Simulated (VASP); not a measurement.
# LuBi (zincblende type) (F-43m) in VASP: a series of runs

The runs below take LuBi (zincblende type) through single point, with LDA.

Program: VASP 6.6.1. These are calculated values, not measurements. Logs are shortened: lines on timing, memory, paths and dates and some standing lists are left out, and cuts for length are marked.

## (1) The cell of the first run

The structure is cubic, space group F-43m (No. 216). The conventional cell has a = 5.203 Å, b = 5.203 Å, c = 5.203 Å, α = 90.00°, β = 90.00°, γ = 90.00°. Within 3.0 Å of Lu (site symmetry -43m) lie 4 Bi at 2.25 Å. Bi (site symmetry -43m) has 4 Lu at 2.25 Å within 3.0 Å.

## (2) Single point, LDA (17.61 Å³/atom)

The input, INCAR:

```
SYSTEM = LuBi
ALGO = Normal
EDIFF = 1E-6
ENCUT = 520
GGA = CA
ISIF = 2
ISMEAR = -1
LASPH = .True.
LCHARG = .False.
LREAL = .False.
LWAVE = .False.
NBANDS = 27
NELM = 60
PREC = Accurate
SIGMA = 0.08
```

The input, KPOINTS:

```
k-points
0
Gamma
  12 12 12
  0 0 0
```

The input, POSCAR:

```
LuBi
1.0
    0.0000000000      2.6015408971      2.6015408971
    2.6015408971      0.0000000000      2.6015408971
    2.6015408971      2.6015408971      0.0000000000
Lu Bi
1 1
Direct
    0.0000000000      0.0000000000      0.0000000000
    0.2500000000      0.2500000000      0.2500000000
```

Potentials or basis: VASP PAW PBE potentials, release 64 (Lu, Bi_d).

Launch:

```console
cat potpaw_PBE.64/Lu/POTCAR potpaw_PBE.64/Bi_d/POTCAR > POTCAR
mpirun -np 1 vasp_std > vasp.out
```

OUTCAR:

```text
SYSTEM = LuBi
   EDIFF = 1E-6
   ENCUT = 520
   GGA = CA
   ISIF = 2
   ISMEAR = -1
   LASPH = .True.
   LREAL = .False.
   NELM = 60
   PREC = Accurate

 ion  position               nearest neighbor table
   1  0.000  0.000  0.000-   2 2.25   2 2.25   2 2.25   2 2.25
   2  0.250  0.250  0.250-   1 2.25   1 2.25   1 2.25   1 2.25

  LATTYP: Found a face centered cubic cell.
 ALAT       =     5.2030817942

  Lattice vectors:

 A1 = (   0.0000000000,   2.6015408971,   2.6015408971)
 A2 = (   2.6015408971,   0.0000000000,   2.6015408971)
 A3 = (   2.6015408971,   2.6015408971,   0.0000000000)

Analysis of symmetry for initial positions (statically):
=====================================================================
 Subroutine PRICEL returns:
 Original cell was already a primitive cell.

 Routine SETGRP: Setting up the symmetry group for a
 face centered cubic supercell.

 Subroutine GETGRP returns: Found 24 space group operations
 (whereof 24 operations were pure point group operations)
 out of a pool of 48 trial point group operations.

The static configuration has the point symmetry T_d .

Analysis of symmetry for dynamics (positions and initial velocities):
=====================================================================
 Subroutine PRICEL returns:
 Original cell was already a primitive cell.

 Routine SETGRP: Setting up the symmetry group for a
 face centered cubic supercell.

 Subroutine GETGRP returns: Found 24 space group operations
 (whereof 24 operations were pure point group operations)
 out of a pool of 48 trial point group operations.

The dynamic configuration has the point symmetry T_d .

 Subroutine INISYM returns: Found 24 space group operations
 (whereof 24 operations are pure point group operations),
 and found     1 'primitive' translations

----------------------------------------------------------------------------------------

                                     Primitive cell

  volume of cell :      35.2145

  direct lattice vectors                    reciprocal lattice vectors
     0.000000000  2.601540897  2.601540897    -0.192193788  0.192193788  0.192193788
     2.601540897  0.000000000  2.601540897     0.192193788 -0.192193788  0.192193788
     2.601540897  2.601540897  0.000000000     0.192193788  0.192193788 -0.192193788

  length of vectors
     3.679134420  3.679134420  3.679134420     0.332889406  0.332889406  0.332889406

  position of ions in fractional coordinates (direct lattice)
     0.000000000  0.000000000  0.000000000
     0.250000000  0.250000000  0.250000000

  ion indices of the primitive-cell ions
   primitive index   ion index
                 1           1
                 2           2

----------------------------------------------------------------------------------------

 KPOINTS: k-points

Automatic generation of k-mesh.
 Grid dimensions read from file:
 generate k-points for:   12   12   12

 Generating k-lattice:

  Cartesian coordinates                     Fractional coordinates (reciprocal lattice)
    -0.016016149  0.016016149  0.016016149     0.083333333  0.000000000  0.000000000
     0.016016149 -0.016016149  0.016016149     0.000000000  0.083333333  0.000000000
     0.016016149  0.016016149 -0.016016149     0.000000000  0.000000000  0.083333333

  Length of vectors
     0.027740784  0.027740784  0.027740784

  Shift w.r.t. Gamma in fractional coordinates (k-lattice)
     0.000000000  0.000000000  0.000000000

 Subroutine IBZKPT returns following result:
 ===========================================

 Found     72 irreducible k-points:

 Following reciprocal coordinates:
            Coordinates               Weight
  0.000000  0.000000  0.000000      1.000000
  0.083333  0.000000  0.000000      8.000000
  0.166667  0.000000  0.000000      8.000000
  0.250000  0.000000  0.000000      8.000000
  0.333333  0.000000  0.000000      8.000000
  0.416667  0.000000  0.000000      8.000000
[... 16 lines left out ...]
  0.500000  0.166667  0.000000     24.000000
 -0.416667  0.166667  0.000000     24.000000
 [... further k-points ...]
   k-points           NKPTS =     72   k-points in BZ     NKDIM =     72   number of bands    NBANDS=     27
   number of dos      NEDOS =    301   number of ions     NIONS =      2
   total plane-waves  NPLWV =  21952
   dimension x,y,z NGX =    28 NGY =   28 NGZ =   28
   dimension x,y,z NGXF=    56 NGYF=   56 NGZF=   56
   ions per type =               1   1
   NGX,Y,Z   is equivalent  to a cutoff of  12.65, 12.65, 12.65 a.u.
   NGXF,Y,Z  is equivalent  to a cutoff of  25.30, 25.30, 25.30 a.u.
 SYSTEM =  LuBi
   PREC   = accura    normal or accurate (medium, high low for compatibility)
   ISTART =      0    job   : 0-new  1-cont  2-samecut
   ICHARG =      2    charge: 1-file 2-atom 10-const
   ISPIN  =      1    spin polarized calculation?
   LNONCOLLINEAR =      F non collinear calculations
   LSORBIT =      F    spin-orbit coupling
   LASPH  =      T    aspherical Exc in radial PAW
   ENCUT  =  520.0 eV  38.22 Ry    6.18 a.u.   6.84  6.84  6.84*2*pi/ulx,y,z
   NELM   =     60;   NELMIN=  2; NELMDL= -5     # of ELM steps
   EDIFF  = 0.1E-05   stopping-criterion for ELM
   LREAL  =      F    real-space projection
   EDIFFG = 0.1E-04   stopping-criterion for IOM
   NSW    =      0    number of steps for IOM
   IBRION =     -1    ionic relax: 0-MD 1-quasi-New 2-CG
   NFREE  =      0    steps in history (QN), initial steepest desc. (CG)
   ISIF   =      2    stress and relaxation
   ISYM   =      2    0-nonsym 1-usesym 2-fastsym
   POTIM  = 0.5000    time-step for ionic-motion
   TEBEG  =    0.0;   TEEND  =   0.0 temperature during run
   PSTRESS=    0.0 pullay stress
   NELECT =      40.0000    total number of electrons
   NUPDOWN=      -1.0000    fix difference up-down
   EMIN   =  10.00;   EMAX   =-10.00  energy-range for DOS
   EFERMI =   0.00;   METHOD = LEGACY
   ISMEAR =    -1;   SIGMA  =   0.08  broadening in eV -4-tet -1-fermi 0-gaus
   EFERMI_NEDOS =   21; number of points for ismear=-14 and -15
   IALGO  =     38    algorithm
   IMIX   =      4    mixing-type and parameters
     AMIX     =   0.40;   BMIX     =  1.00
     AMIX_MAG =   1.60;   BMIX_MAG =  1.00
  volume/ion in A,a.u.               =      17.61       118.82
  Fermi-wavevector in a.u.,A,eV,Ry     =   1.708130  3.227897 39.697814  2.917707
  Thomas-Fermi vector in A             =   2.786855
   LORBIT       =      0    0 simple, 1 ext, 2 COOP (PROOUT), +10 PAW based schemes
   GGA     = CA    functional components
   LHFCALC =     F    Hartree Fock is set to
   AEXX    =    0.0000 exact exchange contribution
   IVDW    =     0    specifies the selected vdW correction
   LEPSILON=     F    determine dielectric tensor
   LRPA    =     F    only Hartree local field effects (RPA)
 non-spin polarized calculation
  energy-cutoff  :      520.00
  volume of cell :       35.21
 maximum number of plane-waves:       960
   NGX = 13   NGY = 13   NGZ = 13

 number of electron      40.0000000 magnetization

 Free energy of the ion-electron system (eV)
  ---------------------------------------------------
  ext. energy  EPLUGINS =         0.00000000
  ---------------------------------------------------
  free energy    TOTEN  =         0.90151391 eV

  energy without entropy =        0.90707910  energy(sigma->0) =        0.90429651

 E-fermi :   9.7302     XC(G=0): -13.3470

 val. band max:        9.7016386441   @ k =   0.4167   0.4167   0.0000
 cond. band min:       9.8209752549   @ k =   0.5000   0.4167   0.0000
 fundamental gap:      0.1193366108
 Fermi energy:         9.7302234766

 k-point     1 :       0.0000    0.0000    0.0000
  band No.  band energies     occupation
      1     -46.2541      2.00000
      2     -18.6607      2.00000
      3     -18.6607      2.00000
      4     -18.6607      2.00000
      5     -14.1199      2.00000
      6     -14.1199      2.00000
[... 19 lines left out ...]
     26      18.3243      0.00000
     27      20.4908      0.00000

 k-point     2 :       0.0833    0.0000    0.0000
  band No.  band energies     occupation
      1     -46.2525      2.00000
      2     -18.6488      2.00000
      3     -18.6488      2.00000
      4     -18.6407      2.00000
      5     -14.1217      2.00000
      6     -14.1217      2.00000
[... 19 lines left out ...]
     26      18.7096      0.00000
     27      21.3350      0.00000

 k-point     3 :       0.1667    0.0000    0.0000
  band No.  band energies     occupation
      1     -46.2481      2.00000
      2     -18.6161      2.00000
      3     -18.6161      2.00000
      4     -18.5816      2.00000
      5     -14.1248      2.00000
      6     -14.1248      2.00000
[... 19 lines left out ...]
     26      19.7190      0.00000
     27      20.6455      0.00000

 k-point     4 :       0.2500    0.0000    0.0000
  band No.  band energies     occupation
      1     -46.2422      2.00000
      2     -18.5710      2.00000
      3     -18.5710      2.00000
      4     -18.4893      2.00000
      5     -14.1246      2.00000
      6     -14.1246      2.00000
[... 19 lines left out ...]
     26      20.9383      0.00000
     27      20.9739      0.00000
[... 516 lines left out ...]
      4     -18.3203      2.00000
      5     -14.1717      2.00000
      6     -14.0805      2.00000
[... 19 lines left out ...]
     26      18.8694      0.00000
     27      22.2506      0.00000

 k-point    23 :       0.5000    0.1667    0.0000
  band No.  band energies     occupation
      1     -46.2284      2.00000
      2     -18.4712      2.00000
      3     -18.4235      2.00000
      4     -18.2479      2.00000
      5     -14.1772      2.00000
      6     -14.1203      2.00000
[... 19 lines left out ...]
     26      17.6707      0.00000
     27      24.0359      0.00000

 k-point    24 :      -0.4167    0.1667    0.0000
  band No.  band energies     occupation
      1     -46.2280      2.00000
      2     -18.4522      2.00000
      3     -18.4381      2.00000
      4     -18.2347      2.00000
      5     -14.2125      2.00000
      6     -14.1169      2.00000
[... 19 lines left out ...]
     26      17.3369      0.00000
     27      23.3405      0.00000

 [... further k-points ...]

------------------------ aborting loop because EDIFF is reached ----------------------------------------

  FORCE on cell =-STRESS in cart. coord.  units (eV):
  Direction    XX          YY          ZZ          XY          YZ          ZX
  --------------------------------------------------------------------------------------
  -------------------------------------------------------------------------------------
  Total       35.3606093     35.3606093     35.3606093     -0.0000000      0.0000000      0.0000000
  in kB     1608.8233241   1608.8233241   1608.8233241     -0.0000000      0.0000000      0.0000000
  external PRESSURE =    1608.8233241 kB  Pullay stress =       0.0000000 kB

 VOLUME and BASIS-vectors are now :
 -----------------------------------------------------------------------------
  energy-cutoff  :      520.00
  volume of cell :       35.21
      direct lattice vectors                 reciprocal lattice vectors
     0.000000000  2.601540897  2.601540897    -0.192193788  0.192193788  0.192193788
     2.601540897  0.000000000  2.601540897     0.192193788 -0.192193788  0.192193788
     2.601540897  2.601540897  0.000000000     0.192193788  0.192193788 -0.192193788

 POSITION                                       TOTAL-FORCE (eV/Angst)
 -----------------------------------------------------------------------------------
      0.00000      0.00000      0.00000        -0.000000      0.000000      0.000000
      1.30077      1.30077      1.30077         0.000000     -0.000000     -0.000000
 -----------------------------------------------------------------------------------
    total drift:                                0.000004      0.000004      0.000003

  FREE ENERGIE OF THE ION-ELECTRON SYSTEM (eV)
  ---------------------------------------------------
  free  energy   TOTEN  =         0.9015139100 eV

  energy  without entropy=        0.9070791017  energy(sigma->0) =        0.90429651
```

Wall time 52 s (1 thread of AMD EPYC 7R13 (Zen 3), shared host); peak memory 0.17 GiB.

What came out:

| Item | Value |
| --- | --- |
| Free energy | 0.9015 eV |
| Pressure | 160.9 GPa |
| Band gap on the k mesh | zero (bands 20 and 21 overlap by 0.76 eV) |

Caveat: the cell stands under pressure; the PAW data sets were made with another functional, which shifts forces and pressure a little; spin-orbit coupling is left out, which moves the levels of the heavy elements.

## (3) Single point, LDA (20.35 Å³/atom)

This run uses another cell than the first one, of 20.35 Å³/atom.

The input, INCAR:

```
SYSTEM = LuBi
ALGO     = Normal         ! electronic algorithm
EDIFF    = 1E-6           ! SCF threshold, eV
ENCUT    = 520            ! plane-wave cutoff, eV
GGA      = CA             ! functional
ISIF     = 2              ! what is computed and relaxed
ISMEAR   = -1             ! smearing method
LASPH    = .TRUE.         ! aspherical terms in the spheres
LCHARG   = .TRUE.         ! write CHGCAR
LELF     = .TRUE.         ! ELF
LREAL    = .FALSE.        ! projectors in reciprocal space
LVHAR    = .TRUE.       
LWAVE    = .FALSE.        ! write WAVECAR
NBANDS   = 27             ! bands
NELM     = 60             ! most SCF steps
PREC     = Accurate       ! precision mode
SIGMA    = 0.08           ! smearing width, eV
```

The input, KPOINTS:

```
k-points
0
G
  12 12 12
  0 0 0
```

The input, POSCAR:

```
LuBi
1.0
    0.0000000000      2.7299892328      2.7299892328
    2.7299892328      0.0000000000      2.7299892328
    2.7299892328      2.7299892328      0.0000000000
Lu Bi
1 1
Direct
    0.0000000000      0.0000000000      0.0000000000
    0.2500000000      0.2500000000      0.2500000000
```

Potentials or basis: VASP PAW PBE potentials, release 64 (Lu, Bi_d).

Launch:

```console
cat potpaw_PBE.64/Lu/POTCAR potpaw_PBE.64/Bi_d/POTCAR > POTCAR
mpirun -np 1 vasp_std > vasp.out
```

Wall time 59 s (1 thread of AMD EPYC 7R13 (Zen 3), shared host); peak memory 0.19 GiB.

The run converged. Its results:

```
Free energy            : -3.4340 eV
Pressure               : 98.5 GPa
Band gap on the k mesh : zero (bands 20 and 21 overlap by 0.34 eV)
```

Levels at points of the mesh, in eV from the Fermi level:
| k point | band 18 | band 19 | band 20 | band 21 | band 22 | band 23 |
| --- | --- | --- | --- | --- | --- | --- |
| (0.00, 0.00, 0.00) | -2.26 | -2.26 | -2.26 | 2.92 | 2.92 | 4.12 |
| (0.50, 0.00, 0.00) | -4.25 | -1.71 | -1.71 | 3.31 | 3.37 | 3.37 |
| (0.50, 0.50, 0.00) | -4.59 | -0.31 | 0.18 | 0.18 | 3.04 | 3.71 |

Caveat: the cell stands under pressure; the PAW data sets were made with another functional, which shifts forces and pressure a little; spin-orbit coupling is left out, which moves the levels of the heavy elements.

The gap in the log of VASP goes by the Fermi energy; the results here count the filled bands.